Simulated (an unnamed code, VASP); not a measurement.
## Cross-check of PbO2 between VASP and the unnamed code

One calculation is typed for both programs; each brings its own data sets. How far apart do they land? Of the first pair: The structure shown is the start of the unnamed-code relaxation below; VASP solves that cell, so the two are compared at the walk's first step.

Method: plane waves, with VASP 6.6.1 beside it; PBEsol, in the unnamed code.

## Step 1: Starting point

The cell holds 3 atoms: 1 Pb and 2 O. Its edges and angles: a = 3.224 Å, b = 3.224 Å, c = 28.700 Å, α = 90.0°, β = 90.0°, γ = 120.0°. It derives from PbO2. Vacuum lies along c.

## Step 2: unnamed code: relaxation, PBEsol

The unnamed code runs on its PAW soft_1 files.

The two programs are compared at the cell with which this relaxation starts, whose forces are those of its first step.

The input, input.yaml:

```yaml
crystal:
  lattice:
    - [3.2239736682, 0.0, 0.0]
    - [-1.6119868341, 2.7920430978, 0.0]
    - [0.0, 0.0, 28.7]
  atoms:
    - { symbol: Pb, position: [0.3333333333, 0.6666666667, 0.3484320557] }
    - { symbol: O, position: [0.641168708, 0.3092648991, 0.3929693398] }
    - { symbol: O, position: [0.6921646254, 0.3574017676, 0.3038947717] }
  periodic: [true, true, false]
kpoints:
  mp_grid: { grid: [18, 18, 1] }
hamiltonian:
  xc: pbesol
  pseudopotentials: { kind: paw, paw: { folder: soft_1 }, xc_functional: pbe }
scf:
  occupations: { method: methfessel_paxton, width: 0.2 }
output:
  forces: true
  stress: true
  eigenvalues: true
  write_density: true
  write_potential: true
  elf: true
  volumetric_format: npy
relax:
  adjacent_minimum: "off"
  f_tol: 0.002
  max_steps: 120
  cell: { stress_2d_tol: 0.005 }
```

Started as:

```
$ dft run input.yaml --threads 4 --pin off --max-ram 16384MiB --backend cpu --events-out ev --progress --plain --runs-dir out
```

Numbers of over 12 decimals in the logs are rounded to 6 here.

The log of the run:

```text
Engine: dft, aarch64-unknown-linux-gnu
Pseudopotentials: kind: paw
Pseudopotential: Pb, paw, valence charge 14, recommended cutoff 420 eV (normal), soft_1/Pb.paw
Pseudopotential: O, paw, valence charge 6, recommended cutoff 420 eV (normal), soft_1/O.paw
Functional definition: PBEsol
  exchange = pbesol_x
  correlation = pbesol_c
Crystal: 3 atoms, lattice volume = 258.342 Å³
Basis set: ecut = 420 eV, 5159 PW (Γ), exchange–correlation on 48×48×384 points (8 copies of the dense FFT grid, shifted against one another)
Bands: 17, of which v1, the nominal top of the filled ones, is band 13 counted from 1 (12 counted from 0)
Symmetry: 1 space group operations
Space group: P1 (ITA 1), of the structure as read, at distance tolerance 6.4e-5 Å
k-points: 164 of 324 (time reversal used)
Non-local potential: Pb, projectors of the file, l = 0: 2, l = 1: 2, l = 2: 2, l = 3: 1
Non-local potential: O, projectors of the file, l = 0: 2, l = 1: 2, l = 2: 1
PAW form: soft (Blöchl's): semilocal exchange-correlation on the pseudo side does not see the compensation charge
PAW frozen core: Pb, regenerated for the run's functional, and the local potential with it (the file was generated under x = pbe(κ = 0.804, μ = 0.219515), c = pbe(β = 0.066725))
PAW frozen core: O, regenerated for the run's functional, and the local potential with it (the file was generated under x = pbe(κ = 0.804, μ = 0.219515), c = pbe(β = 0.066725))
PAW one-centre angular grid: Pb, 590 points (default); XC on 64 Gauss nodes
PAW one-centre angular grid: O, 110 points (default); XC on 64 Gauss nodes
Initial density: superposition of atomic densities (neutral atoms: chi_scale 0, normalization atom)
Initial wavefunctions: pseudopotential atomic-orbital guess
Functional: x = pbesol(κ = 0.804, μ = 0.123457), c = pbesol(β = 0.046)
SCF iter   1: F=—  HF=-12877.214962 eV  |F-HF|=—  |Δ(HF+E_count)|=         —  Δρ=5.23e-2  dr2=8.88e0  ethr=3.10e-3  ⟨swp⟩=12.0  Hψ=26863  notcnv=0
preconditioner: auto → none  [insulator: Δε(μ)=1.268 eV  Ē_g=16.052 eV  σ=0.200 eV  W_gap=1.00  n_scr=16 (ndim 8)  ℏωp=11.8 eV  f_vac=0.796  D(μ)=-0.00/eV (n_scr^D=0)  ε∞_Penn≈1.5]
SCF iter   2: F=—  HF=-12876.196586 eV  |F-HF|=—  |Δ(HF+E_count)|=    1.02e0  S|Δr|=    0.00e0  Δρ=4.79e-2  dr2=5.10e0  ethr=3.10e-3  ⟨swp⟩=6.8  Hψ=11930  notcnv=0  defer=7
preconditioner: auto → LDOS  [metal: Δε(μ)=0.106 eV  Ē_g=16.385 eV  σ=0.200 eV  W_gap=0.40  n_scr=16 (ndim 8)  ℏωp=11.8 eV  f_vac=0.804  D(μ)=2.23/eV (n_scr^D=10)  β→1.0]
SCF iter   3: F=—  HF=-12874.911987 eV  |F-HF|=—  |Δ(HF+E_count)|=    1.28e0  S|Δr|=    0.00e0  Δρ=5.01e-3  dr2=4.79e-2  ethr=3.10e-3  ⟨swp⟩=4.9  Hψ=10161  notcnv=0
SCF iter   4: F=—  HF=-12874.903119 eV  |F-HF|=—  |Δ(HF+E_count)|=   8.87e-3  S|Δr|=    0.00e0  Δρ=6.38e-4  dr2=1.23e-3  ethr=1.84e-4  ⟨swp⟩=3.1  Hψ=7200  notcnv=0
SCF iter   5: F=—  HF=-12874.903230 eV  |F-HF|=—  |Δ(HF+E_count)|=   1.11e-4  S|Δr|=    0.00e0  Δρ=1.67e-4  dr2=5.09e-5  ethr=4.72e-6  ⟨swp⟩=3.7  Hψ=6788  notcnv=0
SCF iter   6: F=—  HF=-12874.903402 eV  |F-HF|=—  |Δ(HF+E_count)|=   1.72e-4  S|Δr|=    0.00e0  Δρ=3.66e-5  dr2=2.56e-6  ethr=1.96e-7  ⟨swp⟩=3.5  Hψ=6375  notcnv=0
SCF iter   7: F=—  HF=-12874.903408 eV  |F-HF|=—  |Δ(HF+E_count)|=   6.56e-6  S|Δr|=    0.00e0  Δρ=1.39e-5  dr2=3.74e-7  ethr=9.84e-9  ⟨swp⟩=3.5  Hψ=7165  notcnv=0
iter 8 did not close the SCF: its close was put off until two iterations running show no level that it waits for move by more than its bar (scf_convergence_deferred on its scf_iter line)
SCF iter   8: F=-12874.903409 eV  HF=-12874.903409 eV  |F-HF|=3.60e-7  |Δ(HF+E_count)|=   8.61e-7  S|Δr|=    0.00e0  Δρ=4.12e-6  dr2=3.74e-8  ethr=3.85e-10  ⟨swp⟩=25.8  Hψ=40168  notcnv=0
iter 9 did not close the SCF: its close was put off until two iterations running show no level that it waits for move by more than its bar (scf_convergence_deferred on its scf_iter line)
SCF iter   9: F=-12874.903409 eV  HF=-12874.903409 eV  |F-HF|=7.03e-8  |Δ(HF+E_count)|=   3.06e-7  S|Δr|=    0.00e0  Δρ=7.68e-7  dr2=1.95e-9  ethr=1.44e-10  ⟨swp⟩=13.3  Hψ=27603  notcnv=0
SCF iter  10: F=-12874.903409 eV  HF=-12874.903409 eV  |F-HF|=3.39e-8  |Δ(HF+E_count)|=   3.77e-8  S|Δr|=    0.00e0  Δρ=3.00e-7  dr2=2.44e-10  ethr=7.49e-12  ⟨swp⟩=11.7  Hψ=25597  notcnv=0
SCF 1 converged in 10 iterations: F = -12874.903409 eV  dr2 = 2.44e-10
  greatest PAW one-centre occupation: 0.985 electrons in one spin orbital (limit 2), on the Pb atom at site 0 (counted from 0), in its partial waves of l = 2
relax step   1: F+E_penalty+E_count = -12874.90340932 eV  Δ(F+E_penalty+E_count) = +0.000e0 eV  max|allowed force component| = 6.363e-2 eV/Å  Δτ_max = 0.0000 Å  P = +0.212 N/m  Ω = 258.342 Å³  fix = [c, alpha, beta]  reactions: c +0.000 N/m; alpha +0.000, beta +0.000 N/m/rad  (10 SCF iters, dr2 threshold 1.00e-7 eV, accepted)
[...]
relax step  21: F+E_penalty+E_count = -12876.00467274 eV  Δ(F+E_penalty+E_count) = +1.163e-5 eV  max|allowed force component| = 5.634e-6 eV/Å  Δτ_max = 0.0001 Å  P = +0.001 N/m  Ω = 281.938 Å³  energy of the carried Pulay correction = -1.198e-5 eV  fix = [c, alpha, beta]  reactions: c -0.000 N/m; alpha -0.000, beta +0.000 N/m/rad  (7 SCF iters, dr2 threshold 1.21e-10 eV, accepted)
[...]
relax step  22: F+E_penalty+E_count = -12876.00468123 eV  Δ(F+E_penalty+E_count) = -8.489e-6 eV  max|allowed force component| = 4.611e-6 eV/Å  Δτ_max = 0.0000 Å  P = +0.001 N/m  Ω = 281.938 Å³  fix = [c, alpha, beta]  reactions: c +0.000 N/m; alpha -0.000, beta +0.000 N/m/rad  stress off target by 6.74e-4 N/m on what of the cell is left free  SCF on the basis re-selected at this cell (its energy is not comparable with the rows above)  (8 SCF iters)
basis re-selected at this cell: Δ(F+E_penalty+E_count) = -8.489e-6 eV, ΔP = +0.000 N/m vs the last step (what re-selecting the basis moved, of the pressure what is left beyond the Pulay correction that the steps carried, after the strain that the cell walked since its last selection, with what the two solves' SCF thresholds leave and, on support functions, any second-order correction that the steps lacked; it is no m [...]
WARN: The output density's exchange-correlation potential varies sharply where the density is thin. Do not read a vacuum level from v_tot or v_xc, or from such a field of the output density. On a cell that repeats whose density bears no net charge and no dipole along the vacuum's axis use v_es (v_loc + v_h of the components); under efield.dipole_correction with no amplitude use v_es + v_field, which holds any externa [...]
SCF converged after 8 iterations
Stability not checked: this state was not tested for a lower state beside it, because cold or Methfessel-Paxton smearing, or corrected tetrahedra, fill the levels in a way that the test cannot read (fill_not_monotonic; see scf.lower_state_search)
Free energy (F): -12876.004681 eV
Harris-Foulkes:  -12876.004681 eV  (|F-HF|=1.82e-11)
Internal energy: -12876.004681 eV  (E = F + TS)
E sigma→0 (E₀):  -12876.004681 eV
Entropy (-TS):   0.000000 eV (0.000 meV/atom)
Fermi energy:    -7.380441 eV
Step filling:    the computed levels leave a gap of 1.4248 eV = 7.1 smearing widths at the electron count; against every level under it full and every level over it empty, smearing changes F+E_penalty+E_count by +8.42e-6 meV and its σ→0 estimate by -4.82e-5 meV
--- Per-component energies (eV) ---
  E_band       = -451.384806
  E_kinetic    = 628.671267
  E_local      = -40021.519911  (includes V_loc(G=0)·N_el)
  E_nonlocal   = 419.647620
  E_hartree    = 19604.310016
  E_xc         = -339.428321
  E_vxc        = -312.340440  (∫ρ·V_xc dr)
  E_paw        = -10568.079302  (= ΣΔE_a)
  E_vpaw       = -374.464820  (= ΣTr[D̂ρ^β])
  E_aug_tail   = 0.001444  (compensation charges beyond the density's cutoff)
  E_ewald      = 17400.259759
  E_core_change = 0.132746  (= ΣΔE_core)
  E_smearing   = 0.000000  (= −TS)
  E_closure    = 0.000000  (closes the sum)
  Σ components = -12876.004681   (vs F -12876.004681, Δ=0.00e0)
--- Forces (eV/Å), atoms counted from 1 ---
  atom   1  Pb     0.00000427     0.00000051     0.00000076
  atom   2  O     -0.00000124     0.00000187    -0.00000464
  atom   3  O     -0.00000304    -0.00000238     0.00000379
  max |Σ_I F_I| component: 9.29e-8 eV/Å
--- 2D stress c σ (N/m, compression-positive) ---
        0.000664      -0.000018      -0.000000
       -0.000018       0.000639       0.000000
       -0.000000       0.000000       0.000000
  P = ½ c Tr σ = 0.0007 N/m
--- Band table (eV; the first three rows and the last of 164) ---
  k-point 0: bands = [... 9 lower, -9.3760, -8.7574, -8.4626, -8.4626, -6.7312, -2.9249, -0.2313, -0.1402]
  k-point 1: bands = [... 9 lower, -9.4214, -8.7954, -8.4855, -8.4584, -6.6114, -2.8111, -0.1946, -0.0843]
  k-point 2: bands = [... 9 lower, -9.5517, -8.8989, -8.5153, -8.4455, -6.2986, -2.5065, -0.0979, 0.0835]
  k-point 163: bands = [... 9 lower, -10.8126, -9.3309, -8.2872, -8.1832, -4.6829, -1.3619, 1.2862, 2.9272]
--- Relaxed structure (19 steps of the walk, 19 accepted, 3 SCFs on fresh bases) ---
  F+E_penalty+E_count = -12876.00468123 eV   max|allowed force component| = 4.611e-6 eV/Å   (the final SCF, on the basis selected at the relaxed cell)
  cell:  # Å, volume = 281.9381 Å³
    - [3.367988, 1.0507129629285257e-6, 0]
    - [-1.683993, 2.916764, 0]
    - [0, 0, 28.7]
  atoms:
    - { symbol: Pb, position: [0.555555, 0.777778, 0.348432] }
    - { symbol: O, position: [0.222222, 0.111111, 0.385145] }
    - { symbol: O, position: [0.888889, 0.444445, 0.311719] }
```

Wall time 9.8 min (4 threads of Arm Neoverse V2, shared host); peak memory 1.1 GiB.

## Step 3: VASP: single point, PBEsol, start cell, pair 1

The same cell, functional, mesh and smearing now go to VASP, with its own data sets.

Lines of VASP's logs that name or quote its potential files are left out.

The input, INCAR:

```
SYSTEM = PbO2
PREC = Accurate
ENCUT = 520
EDIFF = 1E-06
NELM = 120
ISMEAR = 1
SIGMA = 0.2
LREAL = .FALSE.
ALGO = Normal
GGA = PS
NBANDS = 19
LORBIT = 11
LWAVE = .FALSE.
LCHARG = .FALSE.
ISIF = 2
LDIPOL = .TRUE.
IDIPOL = 3
DIPOL = 0.5 0.5 0.348
LVHAR = .TRUE.
LASPH = .TRUE.
GGA_COMPAT = .FALSE.
EFERMI = MIDGAP
NELMDL = -8
KPAR = 2
```

The input, POSCAR:

```
PbO2
1.0
    3.2239740000      0.0000000000      0.0000000000
   -1.6119870000      2.7920430000      0.0000000000
    0.0000000000      0.0000000000     28.7000000000
Pb O
1 2
Direct
    0.3333333333      0.6666666667      0.3484320557
    0.6411686498      0.3092649361      0.3929693380
    0.6921646835      0.3574017306      0.3038947735
```

The input, KPOINTS:

```
Automatic mesh
0
Gamma
18 18 1
0 0 0
```

The projector-augmented-wave data sets are Pb_d and O (PBE family, release 64).

Started as:

```
$ mpirun -np 2 vasp_std
```

The log of the run:

```text
[banner, memory and clock lines left out]
running    2 mpi-ranks, on    1 nodes
 distrk:  each k-point on    1 cores,    2 groups
 distr:  one band on    1 cores,    1 groups

 POSCAR found type information on POSCAR PbO
 POSCAR found :  2 types and       3 ions
|                                                                             |
|               ----> ADVICE to this user running VASP <----                  |
|                                                                             |
|     You enforced a specific xc type in the INCAR file but a different       |
|     [... a line on the potential file left out ...]
|     I HOPE YOU KNOW WHAT YOU ARE DOING!                                     |
|                                                                             |

 LDA part: xc-table for (Slater+PW92), standard interpolation
 POSCAR, INCAR and KPOINTS ok, starting setup
 FFT: planning ... GRIDC
 FFT: planning ... GRID_SOFT
 FFT: planning ... GRID
 WAVECAR not read
 entering main loop
       N       E                     dE             d eps       ncg     rms          rms(c)
DAV:   1     0.277167764910E+03    0.27717E+03   -0.10683E+04  6608   0.105E+03
DAV:   2     0.193962229394E+02   -0.25777E+03   -0.24967E+03  8733   0.294E+02
DAV:   3    -0.166073298551E+02   -0.36004E+02   -0.35471E+02  7506   0.132E+02
DAV:   4    -0.179163711311E+02   -0.13090E+01   -0.13039E+01  8890   0.356E+01
DAV:   5    -0.179413246083E+02   -0.24953E-01   -0.24952E-01  7910   0.443E+00
DAV:   6    -0.179423837091E+02   -0.10591E-02   -0.10591E-02  9400   0.100E+00
DAV:   7    -0.179424139811E+02   -0.30272E-04   -0.30273E-04  8562   0.109E-01
DAV:   8    -0.179424145646E+02   -0.58342E-06   -0.58316E-06  8156   0.137E-02    0.838E+00
DAV:   9    -0.156719824700E+02    0.22704E+01   -0.12610E+01  9943   0.439E+01    0.338E+00
DAV:  10    -0.156121589677E+02    0.59824E-01   -0.72990E-01  6665   0.892E+00    0.190E+00
DAV:  11    -0.155875658001E+02    0.24593E-01   -0.29948E-01  8548   0.463E+00    0.719E-01
DAV:  12    -0.155786466082E+02    0.89192E-02   -0.33613E-02  9648   0.228E+00    0.199E-01
DAV:  13    -0.155793779057E+02   -0.73130E-03   -0.65711E-03  7695   0.565E-01    0.690E-02
DAV:  14    -0.155794300838E+02   -0.52178E-04   -0.22744E-04  8169   0.148E-01    0.308E-02
DAV:  15    -0.155794734232E+02   -0.43339E-04   -0.58220E-05  9765   0.545E-02    0.222E-02
DAV:  16    -0.155795312020E+02   -0.57779E-04   -0.35111E-05  8244   0.412E-02    0.840E-03
DAV:  17    -0.155795892643E+02   -0.58062E-04   -0.92648E-06  8321   0.185E-02    0.248E-03
DAV:  18    -0.155796710563E+02   -0.81792E-04   -0.11332E-05  7567   0.192E-02    0.463E-03
DAV:  19    -0.155796964139E+02   -0.25358E-04   -0.13959E-06  7445   0.736E-03    0.316E-03
DAV:  20    -0.155797164074E+02   -0.19993E-04   -0.19144E-06  6773   0.118E-02    0.930E-04
DAV:  21    -0.155797198737E+02   -0.34663E-05   -0.16939E-07  7343   0.272E-03    0.527E-04
DAV:  22    -0.155797217303E+02   -0.18566E-05   -0.51454E-08  6338   0.152E-03    0.109E-04
DAV:  23    -0.155797223235E+02   -0.59318E-06   -0.18854E-08  6699   0.742E-04
   1 F= -.15579722E+02 E0= -.15582639E+02  d E =0.874875E-02
```

[end of part 1 of 2]

[Lines on the potential files, build, host, timing and source positions are cut from VASP's logs without a mark.]

[Logs are printed without paths, hosts, clocks, repeated set-up lines and the standing remarks that a program may print on its own settings, such as how far it seeks lower states.]

[Hosts, paths, dates, database ids (printed as entryN), source tags and the programs' standing remarks are cut or masked in the printed files.]

[VASP runs that did not converge can be left out without a line of their own.]
